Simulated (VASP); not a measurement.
# Si (a cell with a defect) in VASP: notebook

The runs below take Si (a cell with a defect) through single point, with PBEsol.

Everything below comes from runs of VASP 6.6.1. Logs are shortened: lines on timing, memory, paths and dates and some standing lists are left out, and cuts for length are marked.

## Step 1: The cell of the first run

The cell holds a defect, 17 atoms: a = 7.679 Å, b = 7.679 Å, c = 7.679 Å, α = 60.00°, β = 60.00°, γ = 60.00°.

## Step 2: Single point, PBEsol

File INCAR:

```
PREC = Accurate
ENCUT = 520
EDIFF = 1E-7
ISMEAR = -1
SIGMA = 0.05
LREAL = Auto
LASPH = T
NELM = 80
ALGO = Normal
ISIF = 2
LWAVE = F
LCHARG = F
GGA = PS
NBANDS = 48
```

File KPOINTS:

```
regular mesh
0
Gamma
  2 2 2
```

File POSCAR:

```
Si
1.0
    0.0000000000      5.4300000000      5.4300000000
    5.4300000000      0.0000000000      5.4300000000
    5.4300000000      5.4300000000      0.0000000000
Si
17
Direct
    0.0064548803      0.0164548803     -0.0188674033
    0.1231031308      0.1400644567      0.1710773481
   -0.0578176796     -0.0144475138      0.5242081031
    0.1095672192      0.0669889503      0.6351104972
    0.0368692449      0.5375322284      0.0008287293
    0.1432228361      0.6596869245      0.1462799263
    0.0570994475      0.4557550645      0.5081675875
    0.1693830571      0.6208563536      0.6172467772
    0.4749539595      0.0006998158     -0.0103130755
    0.6297237569      0.1499815838      0.0892633517
    0.4735359116     -0.0194659300      0.4764640884
    0.5716390424      0.1125046041      0.6200736648
    0.5234530387      0.5152209945     -0.0352394107
    0.6597605893      0.6154696133      0.1038489871
    0.5457366483      0.4747605893      0.4884069982
    0.6733793738      0.6135267035      0.5902486188
   -0.0784714549      0.3695395948      0.9075506446
```

Potentials or basis: VASP PAW PBE potentials, release 64 (Si).

The run is started by

```
$ cat potpaw_PBE.64/Si/POTCAR > POTCAR
$ mpirun -np 1 vasp_std > vasp.out
```

OUTCAR:

```text
PREC = Accurate
   ENCUT = 520
   EDIFF = 1E-7
   ISMEAR = -1
   LREAL = Auto
   LASPH = T
   NELM = 80
   ISIF = 2
   GGA = PS

 ion  position               nearest neighbor table
   1  0.006  0.016  0.981-   4 2.24  17 2.27   6 2.28  10 2.36   2 2.72
   2  0.123  0.140  0.171-   9 2.29   3 2.31   5 2.51  17 2.54   1 2.72
   3  0.942  0.986  0.524-   4 2.28   2 2.31  12 2.33   8 2.40
   4  0.110  0.067  0.635-   1 2.24   3 2.28  11 2.30   7 2.51
   5  0.037  0.538  0.001-   6 2.35  17 2.38  14 2.41   8 2.43   2 2.51
   6  0.143  0.660  0.146-   1 2.28   7 2.34   5 2.35  13 2.44
   7  0.057  0.456  0.508-   6 2.34  16 2.43   8 2.44   4 2.51  17 2.53
   8  0.169  0.621  0.617-  15 2.37   3 2.40   5 2.43   7 2.44  17 2.73
   9  0.475  0.001  0.990-   2 2.29  12 2.33  14 2.45  10 2.54
  10  0.630  0.150  0.089-  13 2.29   1 2.36  11 2.47   9 2.54  17 2.85
  11  0.474  0.981  0.476-   4 2.30  12 2.35  16 2.37  10 2.47
  12  0.572  0.113  0.620-   9 2.33   3 2.33  11 2.35  15 2.37
  13  0.523  0.515  0.965-  10 2.29  16 2.36  14 2.36   6 2.44  17 2.55
  14  0.660  0.615  0.104-  13 2.36   5 2.41  15 2.41  17 2.43   9 2.45
  15  0.546  0.475  0.488-  16 2.31   8 2.37  12 2.37  14 2.41
  16  0.673  0.614  0.590-  15 2.31  13 2.36  11 2.37   7 2.43  17 3.10
  17  0.922  0.370  0.908-   1 2.27   5 2.38  14 2.43   7 2.53   2 2.54  13 2.55   8 2.73  10 2.85
                            16 3.10

  LATTYP: Found a face centered cubic cell.
 ALAT       =    10.8600000000

  Lattice vectors:

 A1 = (   0.0000000000,   5.4300000000,   5.4300000000)
 A2 = (   5.4300000000,   0.0000000000,   5.4300000000)
 A3 = (   5.4300000000,   5.4300000000,   0.0000000000)

Analysis of symmetry for initial positions (statically):
=====================================================================
 Subroutine PRICEL returns:
 Original cell was already a primitive cell.

 Routine SETGRP: Setting up the symmetry group for a
 face centered cubic supercell.

 Subroutine GETGRP returns: Found  1 space group operations
 (whereof  1 operations were pure point group operations)
 out of a pool of 48 trial point group operations.

The static configuration has the point symmetry C_1 .

Analysis of symmetry for dynamics (positions and initial velocities):
=====================================================================
 Subroutine PRICEL returns:
 Original cell was already a primitive cell.

 Routine SETGRP: Setting up the symmetry group for a
 face centered cubic supercell.

 Subroutine GETGRP returns: Found  1 space group operations
 (whereof  1 operations were pure point group operations)
 out of a pool of 48 trial point group operations.

The dynamic configuration has the point symmetry C_1 .

 Subroutine INISYM returns: Found  1 space group operations
 (whereof  1 operations are pure point group operations),
 and found     1 'primitive' translations

----------------------------------------------------------------------------------------

                                     Primitive cell

  volume of cell :     320.2060

  direct lattice vectors                    reciprocal lattice vectors
     0.000000000  5.430000000  5.430000000    -0.092081031  0.092081031  0.092081031
     5.430000000  0.000000000  5.430000000     0.092081031 -0.092081031  0.092081031
     5.430000000  5.430000000  0.000000000     0.092081031  0.092081031 -0.092081031

  length of vectors
     7.679179644  7.679179644  7.679179644     0.159489025  0.159489025  0.159489025

  position of ions in fractional coordinates (direct lattice)
     0.006454880  0.016454880  0.981132597
     0.123103131  0.140064457  0.171077348
     0.942182320  0.985552486  0.524208103
     0.109567219  0.066988950  0.635110497
     0.036869245  0.537532228  0.000828729
     0.143222836  0.659686925  0.146279926
[... 9 lines left out ...]
     0.673379374  0.613526703  0.590248619
     0.921528545  0.369539595  0.907550645

  ion indices of the primitive-cell ions
   primitive index   ion index
                 1           1
                 2           2
                 3           3
                 4           4
                 5           5
                 6           6
[... 9 lines left out ...]
                16          16
                17          17

----------------------------------------------------------------------------------------

 KPOINTS: regular mesh

Automatic generation of k-mesh.
 Grid dimensions read from file:
 generate k-points for:    2    2    2

 Generating k-lattice:

  Cartesian coordinates                     Fractional coordinates (reciprocal lattice)
    -0.046040516  0.046040516  0.046040516     0.500000000  0.000000000  0.000000000
     0.046040516 -0.046040516  0.046040516     0.000000000  0.500000000  0.000000000
     0.046040516  0.046040516 -0.046040516     0.000000000  0.000000000  0.500000000

  Length of vectors
     0.079744512  0.079744512  0.079744512

  Shift w.r.t. Gamma in fractional coordinates (k-lattice)
     0.000000000  0.000000000  0.000000000

 Subroutine IBZKPT returns following result:
 ===========================================

 Found      8 irreducible k-points:

 Following reciprocal coordinates:
            Coordinates               Weight
  0.000000  0.000000  0.000000      1.000000
  0.500000  0.000000  0.000000      1.000000
  0.000000  0.500000  0.000000      1.000000
  0.000000  0.000000  0.500000      1.000000
  0.500000  0.500000  0.500000      1.000000
  0.500000  0.500000  0.000000      1.000000
  0.000000  0.500000  0.500000      1.000000
  0.500000  0.000000  0.500000      1.000000
   k-points           NKPTS =      8   k-points in BZ     NKDIM =      8   number of bands    NBANDS=     48
   number of dos      NEDOS =    301   number of ions     NIONS =     17
   total plane-waves  NPLWV = 216000
   dimension x,y,z NGX =    60 NGY =   60 NGZ =   60
   dimension x,y,z NGXF=   120 NGYF=  120 NGZF=  120
   ions per type =              17
   NGX,Y,Z   is equivalent  to a cutoff of  12.99, 12.99, 12.99 a.u.
   NGXF,Y,Z  is equivalent  to a cutoff of  25.98, 25.98, 25.98 a.u.
 SYSTEM =  unknown system
   PREC   = accura    normal or accurate (medium, high low for compatibility)
   ISTART =      0    job   : 0-new  1-cont  2-samecut
   ICHARG =      2    charge: 1-file 2-atom 10-const
   ISPIN  =      1    spin polarized calculation?
   LNONCOLLINEAR =      F non collinear calculations
   LSORBIT =      F    spin-orbit coupling
   LASPH  =      T    aspherical Exc in radial PAW
   ENCUT  =  520.0 eV  38.22 Ry    6.18 a.u.  14.28 14.28 14.28*2*pi/ulx,y,z
   NELM   =     80;   NELMIN=  2; NELMDL= -5     # of ELM steps
   EDIFF  = 0.1E-06   stopping-criterion for ELM
   LREAL  =      T    real-space projection
   EDIFFG = 0.1E-05   stopping-criterion for IOM
   NSW    =      0    number of steps for IOM
   IBRION =     -1    ionic relax: 0-MD 1-quasi-New 2-CG
   NFREE  =      0    steps in history (QN), initial steepest desc. (CG)
   ISIF   =      2    stress and relaxation
   ISYM   =      2    0-nonsym 1-usesym 2-fastsym
   POTIM  = 0.5000    time-step for ionic-motion
   TEBEG  =    0.0;   TEEND  =   0.0 temperature during run
   PSTRESS=    0.0 pullay stress
   NELECT =      68.0000    total number of electrons
   NUPDOWN=      -1.0000    fix difference up-down
   EMIN   =  10.00;   EMAX   =-10.00  energy-range for DOS
   EFERMI =   0.00;   METHOD = LEGACY
   ISMEAR =    -1;   SIGMA  =   0.05  broadening in eV -4-tet -1-fermi 0-gaus
   EFERMI_NEDOS =   21; number of points for ismear=-14 and -15
   IALGO  =     38    algorithm
   IMIX   =      4    mixing-type and parameters
     AMIX     =   0.40;   BMIX     =  1.00
     AMIX_MAG =   1.60;   BMIX_MAG =  1.00
  volume/ion in A,a.u.               =      18.84       127.11
  Fermi-wavevector in a.u.,A,eV,Ry     =   0.976715  1.845724 12.979587  0.953973
  Thomas-Fermi vector in A             =   2.107356
   LORBIT       =      0    0 simple, 1 ext, 2 COOP (PROOUT), +10 PAW based schemes
   GGA     = PS    functional components
   LHFCALC =     F    Hartree Fock is set to
   AEXX    =    0.0000 exact exchange contribution
   IVDW    =     0    specifies the selected vdW correction
   LEPSILON=     F    determine dielectric tensor
   LRPA    =     F    only Hartree local field effects (RPA)
 non-spin polarized calculation
  energy-cutoff  :      520.00
  volume of cell :      320.21
 maximum number of plane-waves:      8646
 NGX is ok and might be reduce to    60
   NGX = 29   NGY = 29   NGZ = 29

 number of electron      68.0000000 magnetization

 Free energy of the ion-electron system (eV)
  ---------------------------------------------------
  ext. energy  EPLUGINS =         0.00000000
  ---------------------------------------------------
  free energy    TOTEN  =       -92.33245185 eV

  energy without entropy =      -92.27790192  energy(sigma->0) =      -92.30517689

 E-fermi :   6.7079     XC(G=0):  -9.8554

 val. band max:        6.6688903106   @ k =   0.5000   0.0000   0.0000
 cond. band min:       6.7091834248   @ k =   0.0000   0.5000   0.5000
 fundamental gap:      0.0402931142
 Fermi energy:         6.7078756690

 k-point     1 :       0.0000    0.0000    0.0000
  band No.  band energies     occupation
      1      -6.2989      2.00000
      2      -4.0085      2.00000
      3      -3.6595      2.00000
      4      -3.5978      2.00000
      5      -3.2999      2.00000
      6      -2.6699      2.00000
[... 38 lines left out ...]
     45       8.3849      0.00000
     46       8.8010      0.00000

 k-point     2 :       0.5000    0.0000    0.0000
  band No.  band energies     occupation
      1      -5.8828      2.00000
      2      -4.9521      2.00000
      3      -3.7309      2.00000
      4      -3.5482      2.00000
      5      -3.1534      2.00000
      6      -3.1003      2.00000
[... 38 lines left out ...]
     45       9.8022      0.00000
     46      10.0118      0.00000

 k-point     3 :       0.0000    0.5000    0.0000
  band No.  band energies     occupation
      1      -5.8514      2.00000
      2      -5.0452      2.00000
      3      -3.6927      2.00000
      4      -3.4940      2.00000
      5      -3.2446      2.00000
      6      -2.9710      2.00000
[... 38 lines left out ...]
     45       9.5782      0.00000
     46      10.0501      0.00000

 k-point     4 :       0.0000    0.0000    0.5000
  band No.  band energies     occupation
      1      -5.8918      2.00000
      2      -4.9558      2.00000
      3      -3.6287      2.00000
      4      -3.4419      2.00000
      5      -3.3221      2.00000
      6      -3.1856      2.00000
[... 38 lines left out ...]
     45       9.7594      0.00000
     46       9.8605      0.00000

 k-point     5 :       0.5000    0.5000    0.5000
  band No.  band energies     occupation
      1      -5.8373      2.00000
      2      -5.0642      2.00000
      3      -3.7420      2.00000
      4      -3.3783      2.00000
      5      -3.1826      2.00000
      6      -3.1039      2.00000
[... 38 lines left out ...]
     45       9.5597      0.00000
     46       9.8108      0.00000

 k-point     6 :       0.5000    0.5000    0.0000
  band No.  band energies     occupation
      1      -5.7292      2.00000
      2      -4.7719      2.00000
      3      -4.0845      2.00000
      4      -3.8749      2.00000
      5      -3.8083      2.00000
      6      -3.6037      2.00000
[... 38 lines left out ...]
     45      10.0353      0.00000
     46      10.2187      0.00000

 k-point     7 :       0.0000    0.5000    0.5000
  band No.  band energies     occupation
      1      -5.7083      2.00000
      2      -4.8257      2.00000
      3      -4.1270      2.00000
      4      -3.8702      2.00000
      5      -3.7669      2.00000
      6      -3.5611      2.00000
[... 38 lines left out ...]
     45      10.2755      0.00000
     46      10.3791      0.00000

 k-point     8 :       0.5000    0.0000    0.5000
  band No.  band energies     occupation
      1      -5.7349      2.00000
      2      -4.7067      2.00000
      3      -4.2057      2.00000
      4      -3.9021      2.00000
      5      -3.7482      2.00000
      6      -3.5916      2.00000
[... 38 lines left out ...]
     45      10.0761      0.00000
     46      10.2361      0.00000
 [bands above 46 left out]

------------------------ aborting loop because EDIFF is reached ----------------------------------------

  FORCE on cell =-STRESS in cart. coord.  units (eV):
  Direction    XX          YY          ZZ          XY          YZ          ZX
  --------------------------------------------------------------------------------------
  -------------------------------------------------------------------------------------
  Total        4.8410877      4.0283459      0.8584399      0.0401810     -1.5178805      0.0615693
  in kB       24.2227835     20.1561626      4.2952754      0.2010489     -7.5948411      0.3080671
  external PRESSURE =      16.2247405 kB  Pullay stress =       0.0000000 kB

 VOLUME and BASIS-vectors are now :
 -----------------------------------------------------------------------------
  energy-cutoff  :      520.00
  volume of cell :      320.21
      direct lattice vectors                 reciprocal lattice vectors
     0.000000000  5.430000000  5.430000000    -0.092081031  0.092081031  0.092081031
     5.430000000  0.000000000  5.430000000     0.092081031 -0.092081031  0.092081031
     5.430000000  5.430000000  0.000000000     0.092081031  0.092081031 -0.092081031

 POSITION                                       TOTAL-FORCE (eV/Angst)
 -----------------------------------------------------------------------------------
      5.41690      5.36260      0.12440         0.647031      0.866214     -0.854791
      1.68950      1.59740      1.42900         0.089987     -0.871324      0.062113
      8.19800      7.96250     10.46760        -0.896884      0.426344     -0.036156
      3.81240      4.04360      0.95870         0.141002     -0.786961      1.271244
      2.92330      0.20470      3.11900        -0.143668     -0.078138     -0.358469
      4.37640      1.57200      4.35980        -0.931005      0.679972      0.187674
[... 9 lines left out ...]
      6.53650      6.86150      6.98790         0.129660      0.281331      0.303545
      6.93460      9.93190      7.01050        -0.359598     -0.218836      0.385824
 -----------------------------------------------------------------------------------
    total drift:                                0.001257      0.001929     -0.000769

  FREE ENERGIE OF THE ION-ELECTRON SYSTEM (eV)
  ---------------------------------------------------
  free  energy   TOTEN  =       -92.3324518534 eV

  energy  without entropy=      -92.2779019171  energy(sigma->0) =      -92.30517689
```

Run time: 2.8 min. Hardware: 1 thread of Intel Xeon 6975P-C (Granite Rapids), shared host; peak memory 0.45 GiB.

Results:

```
Free energy            : -92.3325 eV
Pressure               : 1.6 GPa
Largest force          : 1.914 eV/Å
Band gap on the k mesh : zero (band 34 reaches 6.74 eV, above the bottom of band 35 at 6.61 eV)
```

Forces on the atoms (eV/Å):
```
Si   0.647  0.866 -0.855
Si   0.090 -0.871  0.062
Si  -0.897  0.426 -0.036
Si   0.141 -0.787  1.271
Si  -0.144 -0.078 -0.358
Si  -0.931  0.680  0.188
Si   0.244 -0.191 -0.607
Si   0.230 -0.391 -0.244
Si   0.046  1.392  0.553
Si  -0.504  0.135 -1.841
Si  -0.833  0.081  0.976
Si   0.336 -0.002  0.160
Si   0.699 -0.457 -0.124
Si   1.505 -0.119  0.272
Si  -0.399 -0.746 -0.106
Si   0.130  0.281  0.304
Si  -0.360 -0.219  0.386
```

Levels at points of the mesh, in eV from the Fermi level:
```csv
k point,band 32,band 33,band 34,band 35,band 36,band 37
"(0.00, 0.00, 0.00)",-0.79,-0.51,-0.30,-0.10,-0.05,0.14
"(0.50, 0.00, 0.00)",-0.98,-0.78,-0.04,0.17,0.46,0.80
"(0.00, 0.50, 0.00)",-1.01,-0.93,-0.36,0.27,0.57,0.70
"(0.00, 0.00, 0.50)",-1.02,-0.63,-0.25,0.37,0.54,0.65
"(0.50, 0.50, 0.50)",-1.17,-1.05,-0.20,0.13,0.60,0.90
"(0.50, 0.50, 0.00)",-1.53,-0.69,-0.05,0.58,0.96,1.09
"(0.00, 0.50, 0.50)",-1.39,-0.70,0.00,0.55,1.01,1.13
"(0.50, 0.00, 0.50)",-1.41,-0.56,0.04,0.72,0.97,1.06
```

Caveat: the k points lie up to 0.50 Å⁻¹ apart; the PAW data sets were made with another functional, which shifts forces and pressure a little.

[end of part 1 of 3]
